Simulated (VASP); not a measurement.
Given:

```
CELL_PARAMETERS angstrom
      4.22785     0.00000     0.00000
      0.00000     4.22785     0.00000
      0.00000     0.00000     4.22785
ATOMIC_POSITIONS crystal
  Mg 0.00000 0.50000 0.50000
  Mg 0.50000 0.00000 0.50000
  Mg 0.50000 0.50000 0.00000
  Zn 0.00000 0.00000 0.00000
  O  0.50000 0.00000 0.00000
  O  0.00000 0.50000 0.00000
  O  0.00000 0.00000 0.50000
  O  0.50000 0.50000 0.50000
```

Level of theory: PBEsol GGA, VASP's PBE PAW potentials (set 64) (plane waves; VASP). Numerical set-up: 520 eV cut-off, 7×7×7 Γ-centred mesh, Gaussian smearing of 0.010 eV, potentials Mg Zn O.

Give the direction-averaged independent-particle dielectric function (no local fields, no excitons; a broadening of 0.1 eV leaves a tail below the gap, and fine structure carries the noise of the k-mesh).

```tsv
ħω (eV)	ε₁	ε₂
0.00	3.77	0.00
0.20	3.77	0.00
0.50	3.78	0.00
0.70	3.79	0.01
1.00	3.81	0.01
1.20	3.83	0.01
1.50	3.87	0.01
1.80	3.92	0.02
2.00	3.96	0.02
2.30	4.04	0.03
2.50	4.11	0.04
2.80	4.24	0.05
3.00	4.36	0.08
3.30	4.63	0.34
3.60	4.61	0.22
3.80	5.05	0.40
4.10	4.81	0.85
4.30	4.68	1.49
4.60	4.43	1.26
4.90	4.43	0.59
5.10	5.28	0.64
5.40	5.79	2.59
5.60	5.05	2.65
5.90	3.25	2.42
6.10	4.75	1.57
6.40	5.30	3.49
6.70	2.73	3.18
6.90	3.10	2.58
7.20	2.40	1.88
7.40	3.55	1.46
7.70	3.10	2.50
8.00	3.28	2.03
```
The separate spikes and dips of ε₂ come largely from the few k-points of the 7×7×7 mesh, so their positions and heights shouldn't be read as features of the material; ε₁(0) averages 3.77, so the electronic refractive index below the gap tends to √3.77 = 1.94.

The structure comes from a computed database's Mg3ZnO4 entry (Pm-3m); how it stands against other phases isn't given here. It was relaxed first.
